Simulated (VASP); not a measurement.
OSZICAR of a VASP run on Ho (hcp):

### OSZICAR
```
       N       E                     dE             d eps       ncg     rms          rms(c)
DAV:   1     0.217925871583E+03    0.21793E+03   -0.95603E+03  2786   0.163E+03
DAV:   2     0.750951083934E+02   -0.14283E+03   -0.14052E+03  2962   0.711E+02
DAV:   3     0.645886294493E+02   -0.10506E+02   -0.10155E+02  4585   0.142E+02
DAV:   4     0.639829562374E+02   -0.60567E+00   -0.57686E+00  4757   0.242E+01
DAV:   5     0.639546435669E+02   -0.28313E-01   -0.27703E-01  4664   0.501E+00    0.298E+01
DAV:   6     0.572358171514E+02   -0.67188E+01   -0.34714E+01  2730   0.615E+02    0.185E+01
DAV:   7     0.571847871647E+02   -0.51030E-01   -0.26584E+00  5324   0.471E+01    0.271E+00
DAV:   8     0.567008481808E+02   -0.48394E+00   -0.65375E-01  2857   0.114E+01    0.191E+00
DAV:   9     0.576334618273E+02    0.93261E+00   -0.18470E+02  2730   0.402E+03    0.830E-01
DAV:  10     0.567034822428E+02   -0.92998E+00   -0.70581E-01  3646   0.101E+01    0.458E-01
DAV:  11     0.566958881945E+02   -0.75940E-02   -0.12372E-02  4144   0.126E+00    0.269E-01
DAV:  12     0.566949577360E+02   -0.93046E-03   -0.55573E-04  3982   0.273E-01    0.217E-01
DAV:  13     0.566922515522E+02   -0.27062E-02   -0.11861E-03  4363   0.375E-01    0.405E-02
DAV:  14     0.566918697696E+02   -0.38178E-03   -0.18171E-04  4337   0.172E-01    0.432E-02
DAV:  15     0.566917482651E+02   -0.12150E-03   -0.29707E-05  4443   0.742E-02    0.156E-02
DAV:  16     0.566917385660E+02   -0.96991E-05   -0.65376E-06  4475   0.321E-02    0.204E-02
DAV:  17     0.566917381264E+02   -0.43959E-06   -0.13977E-06  4559   0.121E-02    0.206E-02
DAV:  18     0.566917400804E+02    0.19540E-05   -0.38510E-07  3274   0.698E-03    0.948E-03
DAV:  19     0.566917403150E+02    0.23459E-06   -0.47383E-07  3576   0.696E-03    0.699E-03
DAV:  20     0.566917389888E+02   -0.13262E-05   -0.30978E-07  3372   0.639E-03    0.204E-03
DAV:  21     0.566917390263E+02    0.37501E-07   -0.95958E-09  1920   0.177E-03
   1 F= 0.56691739E+02 E0= 0.56691739E+02  d E =0.000000E+00
       N       E                     dE             ncg
```

Task: Which electronic solver shows in the log?

Result: It is blocked Davidson (ALGO = Normal, or the opening steps of other solvers). The INCAR had ALGO = Normal.

Task: Can the final energy be trusted as converged?

Result: The calculation finished and met its thresholds. It stopped with EDIFF = 1E-7, NELM = 100 (revTPSS meta-GGA, plane waves, VASP's PBE PAW potentials (set 64)). The 4f electrons are frozen in the core of the lanthanide potential, so the 4f levels and their magnetism are missing from this metal.

The crystal is elemental Ho in the hcp structure. It was relaxed first.
